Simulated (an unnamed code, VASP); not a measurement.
## Cross-check of MgS (Fm-3m) between VASP and the unnamed code

Wanted: the spread between two codes on one cell, functional and k mesh. The cell is taken from a series of runs on this material, whose earlier steps may have relaxed, scaled, displaced or heated it; both programs get it as it stands.

Calculated with the unnamed code; plane waves, with VASP 6.6.1 beside it; PBE.

The structure was built from a prototype and need not be the compound's stable phase.

### 1. The structure

The structure is cubic, space group Fm-3m (No. 225). Conventional cell: a = 5.182 Å, b = 5.182 Å, c = 5.182 Å, α = 90.00°, β = 90.00°, γ = 90.00°. Nearest to Mg lie 6 S at 2.59 Å. Nearest to S lie 6 Mg at 2.59 Å. Farther neighbours and most contacts between anions are not listed.

### 2. The unnamed code: relaxation of cell and atoms, PBE

The unnamed code runs on its default PAW (the set named soft_2) files.

The relaxed volume is the usual yardstick between codes: in a stiff, nearly cubic crystal its relative difference is about their pressure difference at one cell divided by the bulk modulus.

The input, input.yaml:

```yaml
crystal:
  lattice:
    - [0.0, 2.5909902, 2.5909902]
    - [2.5909902, 0.0, 2.5909902]
    - [2.5909902, 2.5909902, 0.0]
  atoms:
    - { symbol: Mg, position: [0.0, 0.0, 0.0] }
    - { symbol: S, position: [0.5, 0.5, 0.5] }
basis:
  ecutwfc: 420
  xc_grid: 2
hamiltonian:
  xc: pbe
kpoints:
  mp_grid: { grid: [9, 9, 9] }
scf:
  occupations: { method: fixed }
  max_iter: 100
relax:
  f_tol: 0.005
  max_steps: 60
  cell: {}
output:
  forces: true
  stress: true
checkpoint:
  write: "../cell.run"
  compress: false
  write_wavefunctions: false
  write_every: 100000
```

The run is started by

```bash
> dft run input.yaml --threads 4 --pin off --max-ram 7536MiB --backend cpu --events-out ev --progress --plain --runs-dir out
```

Numbers of over 12 decimals in the logs are rounded to 6 here.

What it wrote:

```text
Engine: dft, aarch64-unknown-linux-gnu
Pseudopotentials: kind: paw
Pseudopotential: Mg, paw, valence charge 10, recommended cutoff 420 eV (normal), Mg.paw
Pseudopotential: S, paw, valence charge 6, recommended cutoff 420 eV (normal), S.paw
Functional definition: PBE
  parameter kappa = 0.804
  parameter beta = 0.066725
  exchange = pbe_x(kappa = kappa, mu = beta*pi^2/3)
  correlation = pbe_c(beta = beta)
Crystal: 2 atoms, lattice volume = 34.788 Å³
Basis set: ecut = 420 eV, 645 PW (Γ), exchange–correlation on 50×50×50 points (8 copies of the dense FFT grid, shifted against one another)
Bands: 12, of which v1, the nominal top of the filled ones, is band 8 counted from 1 (7 counted from 0)
Symmetry: 48 space group operations
Space group: Fm-3m (ITA 225), of the structure as read, at distance tolerance 3.3e-5 Å
k-points: 35 of 729
Non-local potential: Mg, projectors of the file, l = 0: 3, l = 1: 2, l = 2: 1
Non-local potential: S, projectors of the file, l = 0: 2, l = 1: 2, l = 2: 2
PAW form: soft (Blöchl's): semilocal exchange-correlation on the pseudo side does not see the compensation charge
PAW one-centre angular grid: Mg, 110 points (default); XC on 64 Gauss nodes
PAW one-centre angular grid: S, 110 points (default); XC on 64 Gauss nodes
Initial density: superposition of atomic densities (neutral atoms: chi_scale 0, normalization atom), corrected by the library's trained network
Initial wavefunctions: pseudopotential atomic-orbital guess
Functional: x = pbe(κ = 0.804, μ = 0.219515), c = pbe(β = 0.066725)
SCF iter   1: F=—  HF=-2828.742872 eV  |F-HF|=—  |Δ(HF+E_count)|=         —  Δρ=4.12e-4  dr2=3.26e-5  ethr=1.77e-3  ⟨swp⟩=5.5  Hψ=2285  notcnv=0  defer=57
preconditioner: auto → none  [insulator: Δε(μ)=2.938 eV  Ē_g=11.820 eV  n_scr=8 (ndim 8)  ℏωp=17.8 eV  f_vac=0.000  ε∞_Penn≈3.3]
SCF iter   2: F=—  HF=-2828.742520 eV  |F-HF|=—  |Δ(HF+E_count)|=   3.52e-4  Δρ=4.03e-4  dr2=8.32e-5  ethr=2.04e-7  ⟨swp⟩=3.0  Hψ=1114  notcnv=0  defer=65
SCF iter   3: F=—  HF=-2828.742508 eV  |F-HF|=—  |Δ(HF+E_count)|=   1.14e-5  Δρ=1.97e-4  dr2=1.37e-5  ethr=2.04e-7  ⟨swp⟩=2.0  Hψ=546  notcnv=0  defer=65
SCF iter   4: F=—  HF=-2828.742531 eV  |F-HF|=—  |Δ(HF+E_count)|=   2.30e-5  Δρ=1.17e-4  dr2=7.35e-6  ethr=8.59e-8  ⟨swp⟩=2.0  Hψ=560  notcnv=0  defer=68
SCF iter   5: F=—  HF=-2828.742530 eV  |F-HF|=—  |Δ(HF+E_count)|=   1.77e-6  Δρ=6.87e-5  dr2=2.66e-6  ethr=4.59e-8  ⟨swp⟩=1.0  Hψ=420  notcnv=0  defer=68
SCF iter   6: F=—  HF=-2828.742529 eV  |F-HF|=—  |Δ(HF+E_count)|=   7.84e-7  Δρ=2.88e-5  dr2=4.74e-7  ethr=1.66e-8  ⟨swp⟩=2.0  Hψ=529  notcnv=0  defer=66
SCF iter   7: F=-2828.742529 eV  HF=-2828.742529 eV  |F-HF|=1.75e-8  |Δ(HF+E_count)|=   1.59e-7  Δρ=6.44e-6  dr2=2.41e-8  ethr=6.25e-10  ⟨swp⟩=3.2  Hψ=1476  notcnv=0
SCF 1 converged in 7 iterations: F = -2828.742529 eV  dr2 = 2.41e-8
  greatest PAW one-centre occupation: 1.000 electrons in one spin orbital (limit 2), on the Mg atom at site 0 (counted from 0), in its partial waves of l = 0
relax step   1: F+E_penalty+E_count = -2828.74252858 eV  Δ(F+E_penalty+E_count) = +0.000e0 eV  max|allowed force component| = 1.750e-30 eV/Å  Δτ_max = 0.0000 Å  P = +2.155 GPa  Ω = 34.788 Å³  (7 SCF iters, dr2 threshold 1.00e-7 eV, accepted)
[...]
relax step   2: F+E_penalty+E_count = -2828.74868384 eV  Δ(F+E_penalty+E_count) = -6.155e-3 eV  max|allowed force component| = 1.487e-30 eV/Å  Δτ_max = 0.0000 Å  P = +0.374 GPa  Ω = 35.581 Å³  energy of the carried Pulay correction = -2.189e-5 eV  (4 SCF iters, dr2 threshold 2.00e-7 eV, accepted)
[...]
relax step   3: F+E_penalty+E_count = -2828.74888609 eV  Δ(F+E_penalty+E_count) = -2.023e-4 eV  max|allowed force component| = 1.939e-30 eV/Å  Δτ_max = 0.0000 Å  P = +0.016 GPa  Ω = 35.752 Å³  energy of the carried Pulay correction = -2.654e-5 eV  (3 SCF iters, dr2 threshold 2.00e-7 eV, accepted)
[...]
relax step   4: F+E_penalty+E_count = -2828.74891208 eV  Δ(F+E_penalty+E_count) = -2.599e-5 eV  max|allowed force component| = 1.828e-30 eV/Å  Δτ_max = 0.0000 Å  P = +0.015 GPa  Ω = 35.752 Å³  stress off target by 1.49e-2 GPa  SCF on the basis re-selected at this cell (its energy is not comparable with the rows above)  (5 SCF iters)
basis re-selected at this cell: Δ(F+E_penalty+E_count) = -2.599e-5 eV, ΔP = -0.001 GPa vs the last step (what re-selecting the basis moved, of the pressure what is left beyond the Pulay correction that the steps carried, after the strain that the cell walked since its last selection, with what the two solves' SCF thresholds leave and, on support functions, any second-order correction that the steps lacked; it is no m [...]
SCF converged after 5 iterations
Free energy (F): -2828.748912 eV
Harris-Foulkes:  -2828.748912 eV  (|F-HF|=1.62e-10)
Internal energy: -2828.748912 eV  (E = F + TS)
E sigma→0 (E₀):  -2828.748912 eV
Fermi energy:    6.216487 eV
--- Per-component energies (eV) ---
  E_band       = -334.498618
  E_kinetic    = 184.902258
  E_local      = -1673.406914  (includes V_loc(G=0)·N_el)
  E_nonlocal   = 123.390704
  E_hartree    = 595.584740
  E_xc         = -127.573112
  E_vxc        = -126.806442  (∫ρ·V_xc dr)
  E_paw        = -893.120416  (= ΣΔE_a)
  E_vpaw       = -33.747717  (= ΣTr[D̂ρ^β])
  E_aug_tail   = -0.000001  (compensation charges beyond the density's cutoff)
  E_ewald      = -1038.526172
  E_smearing   = -0.000000  (= −TS)
  E_closure    = -0.000000  (closes the sum)
  Σ components = -2828.748912   (vs F -2828.748912, Δ=0.00e0)
--- Forces (eV/Å), atoms counted from 1 ---
  atom   1  Mg    -0.00000000     0.00000000     0.00000000
  atom   2  S      0.00000000    -0.00000000     0.00000000
  max |Σ_I F_I| component: 3.44e-30 eV/Å
--- Stress (GPa, compression-positive) ---
        0.014949      -0.000000      -0.000000
       -0.000000       0.014949      -0.000000
       -0.000000      -0.000000       0.014949
  P = ⅓ Tr σ = 0.0149 GPa (0.149 kbar)
--- Relaxed structure (3 steps of the walk, 3 accepted, 1 SCFs on fresh bases) ---
  F+E_penalty+E_count = -2828.74891208 eV   max|allowed force component| = 1.828e-30 eV/Å   (the final SCF, on the basis selected at the relaxed cell)
  cell:  # Å, volume = 35.7521 Å³
    - [0, 2.614711, 2.614711]
    - [2.614711, 0, 2.614711]
    - [2.614711, 2.614711, 0]
  atoms:
    - { symbol: Mg, position: [0, 0, 0] }
    - { symbol: S, position: [0.5, 0.5, 0.5] }
```

It took 1.2 s on 4 threads of Arm Neoverse V2, shared host; peak memory 0.28 GiB.

### 3. VASP: relaxation of cell and atoms, PBE

The same cell, functional and mesh now go to VASP, with its own data sets.

Lines of VASP's logs that name or quote its potential files are left out.

The input, INCAR:

```
SYSTEM = MgS
  ALGO = Normal
  EDIFF = 1E-7
  EDIFFG = -0.005
  ENCUT = 600
  GGA = PE
  IBRION = 2
  ISIF = 3
  ISMEAR = 0
  LASPH = .True.
  LCHARG = .False.
  LREAL = .False.
  LWAVE = .False.
  NELM = 80
  NSW = 80
  PREC = Accurate
  SIGMA = 0.01
```

The input, POSCAR:

```
MgS
1.0
    0.0000000000      2.5909902000      2.5909902000
    2.5909902000      0.0000000000      2.5909902000
    2.5909902000      2.5909902000      0.0000000000
Mg S
1 1
Direct
    0.0000000000      0.0000000000      0.0000000000
    0.5000000000      0.5000000000      0.5000000000
```

The input, KPOINTS:

```
k-points
0
Gamma
  9 9 9
  0 0 0
```

The projector-augmented-wave data sets are Mg and S (PBE family, release 64).

The run is started by

```bash
> mpirun -np 1 vasp_std > vasp.out
```

What it wrote:

```text
[banner, memory and clock lines left out]
POSCAR found type information on POSCAR MgS
 POSCAR found :  2 types and       2 ions
 LDA part: xc-table for (Slater+PW92), standard interpolation
 POSCAR, INCAR and KPOINTS ok, starting setup
 FFT: planning ... GRIDC
 FFT: planning ... GRID_SOFT
 FFT: planning ... GRID
 WAVECAR not read
 entering main loop
N       E                     dE             d eps       ncg     rms          rms(c)
DAV:   1     0.264973028377E+02    0.26497E+02   -0.40505E+03   576   0.921E+02
DAV:   2    -0.775934451822E+01   -0.34257E+02   -0.32928E+02   768   0.113E+02
DAV:   3    -0.889544101873E+01   -0.11361E+01   -0.11361E+01   688   0.277E+01
DAV:   4    -0.889941710741E+01   -0.39761E-02   -0.39761E-02   872   0.190E+00
DAV:   5    -0.889942348634E+01   -0.63789E-05   -0.63789E-05   744   0.664E-02    0.446E+00
DAV:   6    -0.853932326675E+01    0.36010E+00   -0.92034E-01   584   0.479E+00    0.351E+00
DAV:   7    -0.849864947887E+01    0.40674E-01   -0.23741E-01   728   0.261E+00    0.232E+00
DAV:   8    -0.849880533938E+01   -0.15586E-03   -0.12993E-02   640   0.968E-01    0.889E-01
DAV:   9    -0.849863507148E+01    0.17027E-03   -0.52098E-04   720   0.188E-01    0.266E-01
DAV:  10    -0.849867353726E+01   -0.38466E-04   -0.13348E-04   784   0.776E-02    0.132E-02
DAV:  11    -0.849867134194E+01    0.21953E-05   -0.19492E-05   712   0.231E-02    0.985E-03
DAV:  12    -0.849867134455E+01   -0.26121E-08   -0.38072E-07   736   0.533E-03
   1 F= -.84986713E+01 E0= -.84986713E+01  d E =-.849867E+01
       N       E                     dE             d eps       ncg     rms          rms(c)
DAV:   1    -0.852722173349E+01   -0.28550E-01   -0.49903E-01   616   0.456E+00    0.119E+00
DAV:   2    -0.850568258129E+01    0.21539E-01   -0.63310E-02   600   0.135E+00    0.395E-01
DAV:   3    -0.850334365285E+01    0.23389E-02   -0.13174E-02   640   0.635E-01    0.249E-01
DAV:   4    -0.850330479212E+01    0.38861E-04   -0.94857E-05   696   0.872E-02    0.216E-01
DAV:   5    -0.850322360300E+01    0.81189E-04   -0.57378E-05   600   0.646E-02    0.294E-02
DAV:   6    -0.850322459369E+01   -0.99069E-06   -0.81326E-07   784   0.900E-03    0.152E-02
DAV:   7    -0.850322486481E+01   -0.27112E-06   -0.28525E-08   416   0.146E-03    0.158E-03
DAV:   8    -0.850322486531E+01   -0.49533E-09   -0.38876E-08   288   0.104E-03
   2 F= -.85032249E+01 E0= -.85032249E+01  d E =-.455352E-02
       N       E                     dE             d eps       ncg     rms          rms(c)
DAV:   1    -0.850433198697E+01   -0.11071E-02   -0.17971E-02   616   0.875E-01    0.234E-01
DAV:   2    -0.850355645632E+01    0.77553E-03   -0.22479E-03   600   0.254E-01    0.755E-02
DAV:   3    -0.850347439408E+01    0.82062E-04   -0.47154E-04   656   0.121E-01    0.521E-02
DAV:   4    -0.850347426782E+01    0.12627E-06   -0.33072E-06   664   0.164E-02    0.455E-02
DAV:   5    -0.850347642923E+01   -0.21614E-05   -0.22201E-06   600   0.127E-02    0.678E-03
DAV:   6    -0.850347598674E+01    0.44248E-06   -0.29145E-08   344   0.175E-03    0.307E-03
DAV:   7    -0.850347591783E+01    0.68910E-07   -0.21369E-09   296   0.464E-04
   3 F= -.85034759E+01 E0= -.85034759E+01  d E =-.480457E-02
[... lines that VASP prints between these steps are left out, but for these:]
 reached required accuracy - stopping structural energy minimisation
```

Parts of OUTCAR (step 3):

```text
 ion  position               nearest neighbor table
   1  0.000  0.000  0.000-   2 2.59   2 2.59   2 2.59   2 2.59   2 2.59   2 2.59
   2  0.500  0.500  0.500-   1 2.59   1 2.59   1 2.59   1 2.59   1 2.59   1 2.59

----------------------------------------------------------------------------------------

  volume of cell :      34.7878

  direct lattice vectors                    reciprocal lattice vectors
     0.000000000  2.590990200  2.590990200    -0.192976415  0.192976415  0.192976415
     2.590990200  0.000000000  2.590990200     0.192976415 -0.192976415  0.192976415
     2.590990200  2.590990200  0.000000000     0.192976415  0.192976415 -0.192976415

 Following reciprocal coordinates:
            Coordinates               Weight
  0.000000  0.000000  0.000000      1.000000
  0.111111  0.000000  0.000000      8.000000
  0.222222  0.000000  0.000000      8.000000
  0.333333  0.000000  0.000000      8.000000
  0.444444  0.000000  0.000000      8.000000
  0.111111  0.111111  0.000000      6.000000
  0.222222  0.111111  0.000000     24.000000
  0.333333  0.111111  0.000000     24.000000
  0.444444  0.111111  0.000000     24.000000
 -0.444444  0.111111  0.000000     24.000000
 -0.333333  0.111111  0.000000     24.000000
 -0.222222  0.111111  0.000000     24.000000
 -0.111111  0.111111  0.000000     12.000000
  0.222222  0.222222  0.000000      6.000000
  0.333333  0.222222  0.000000     24.000000
  0.444444  0.222222  0.000000     24.000000
 -0.444444  0.222222  0.000000     24.000000
 -0.333333  0.222222  0.000000     24.000000
 -0.222222  0.222222  0.000000     12.000000
  0.333333  0.333333  0.000000      6.000000
  0.444444  0.333333  0.000000     24.000000
 -0.444444  0.333333  0.000000     24.000000
 -0.333333  0.333333  0.000000     12.000000
  0.444444  0.444444  0.000000      6.000000
 [... further k-points ...]
   k-points           NKPTS =     35   k-points in BZ     NKDIM =     35   number of bands    NBANDS=      8
[...]
2       1.2251      2.00000
      3       3.3594      2.00000
      4       3.3594      2.00000
      5       8.5392      0.00000
      6      11.5828      0.00000
      7      11.5987      0.00000
      8      11.5987      0.00000

 k-point     4 :       0.3333    0.0000    0.0000
  band No.  band energies     occupation
      1      -8.0979      2.00000
      2      -0.1727      2.00000
      3       3.1727      2.00000
      4       3.1727      2.00000
      5       8.3811      0.00000
      6      10.9482      0.00000
      7      10.9482      0.00000
      8      12.8628      0.00000

 k-point     5 :       0.4444    0.0000    0.0000
  band No.  band energies     occupation
      1      -7.7548      2.00000
      2      -1.0277      2.00000
      3       3.0615      2.00000
      4       3.0615      2.00000
      5       8.1826      0.00000
      6      10.5659      0.00000
      7      10.5659      0.00000
      8      13.5700      0.00000

 k-point     6 :       0.1111    0.1111    0.0000
  band No.  band energies     occupation
      1      -8.8224      2.00000
      2       2.7884      2.00000
      3       3.3654      2.00000
      4       3.3654      2.00000
      5       8.1997      0.00000
      6      10.7941      0.00000
      7      12.1105      0.00000
      8      12.1105      0.00000

 [... further k-points ...]

------------------------ aborting loop because EDIFF is reached ----------------------------------------

  FORCE on cell =-STRESS in cart. coord.  units (eV):
  Direction    XX          YY          ZZ          XY          YZ          ZX
  --------------------------------------------------------------------------------------
  augment   -17.08455   -17.08455   -17.08455    -0.00000    -0.00000    -0.00000
  -------------------------------------------------------------------------------------
  Total        0.0012648      0.0012648      0.0012648     -0.0000000      0.0000000     -0.0000000
  in kB        0.0568823      0.0568823      0.0568823     -0.0000000      0.0000000     -0.0000000
  external PRESSURE =       0.0568823 kB  Pullay stress =       0.0000000 kB

 VOLUME and BASIS-vectors are now :
 -----------------------------------------------------------------------------
  energy-cutoff  :      600.00
  volume of cell :       35.63
      direct lattice vectors                 reciprocal lattice vectors
    -0.000000000  2.611638285  2.611638285    -0.191450708  0.191450708  0.191450708
     2.611638285  0.000000000  2.611638285     0.191450708 -0.191450708  0.191450708
     2.611638285  2.611638285  0.000000000     0.191450708  0.191450708 -0.191450708

 POSITION                                       TOTAL-FORCE (eV/Angst)
 -----------------------------------------------------------------------------------
      0.00000      0.00000      0.00000         0.000000      0.000000     -0.000000
      2.61164      2.61164      2.61164        -0.000000     -0.000000      0.000000
 -----------------------------------------------------------------------------------
    total drift:                               -0.000000     -0.000000      0.000000

  FREE ENERGIE OF THE ION-ELECTRON SYSTEM (eV)
  ---------------------------------------------------
  free  energy   TOTEN  =        -8.5034759178 eV

  energy  without entropy=       -8.5034759178  energy(sigma->0) =       -8.50347592

 reached required accuracy - stopping structural energy minimisation

[... 18 further parts left out ...]
```

CONTCAR:

```
MgS
   1.00000000000000
    -0.0000000000000000    2.6116382851148816    2.6116382851148816
     2.6116382851148816    0.0000000000000000    2.6116382851148816
     2.6116382851148816    2.6116382851148816    0.0000000000000000
  Mg              S
     1     1
Direct
     0.0000000000000000    0.0000000000000000    0.0000000000000000
     0.5000000000000000    0.5000000000000000    0.5000000000000000
```

### 4. Side by side

Known differences besides the potentials themselves: fixed occupations in the unnamed code, narrow Gaussian smearing in VASP; the data sets hold 16 valence electrons in the unnamed code (on its default PAW (the set named soft_2) files) and 8 in VASP; the cutoff is 420 eV in the unnamed code and 600 eV in VASP; the unnamed code adds a Pulay correction to the stress that steers its cell, VASP none. Total energies have different zeros and are not compared.

Both answers:

| quantity | unnamed code | VASP | difference |
| --- | --- | --- | --- |
| volume (Å³) | 35.75 | 35.63 | +0.35 % |
| edge a after relaxation, in the typed setting (Å) | 3.698 | 3.693 | +0.12 % |

### 5. Outcome

```json
{
  "difference in volume (relaxation of cell and atoms, PBE)": "0.35 %"
}
```

In words: The difference in volume is 0.35 % (relaxation of cell and atoms, PBE), within the 1.2 % picked in this series as the mark of a large difference, as far as the stopping tolerances let one tell. The data sets hold unlike numbers of valence electrons (16 in the unnamed code and 8 in VASP), so part of the differences may come from the potentials. How closely two codes agree says nothing of how well the functional describes the real material.

[Lines on the potential files, build, host, timing and source positions are cut from VASP's logs without a mark.]

[Logs are printed without paths, hosts, clocks, repeated set-up lines and the standing remarks that a program may print on its own settings, such as how far it seeks lower states.]

[Hosts, paths, dates, database ids (printed as entryN), source tags and the programs' standing remarks are cut or masked in the printed files.]

[VASP runs that did not converge can be left out without a line of their own.]
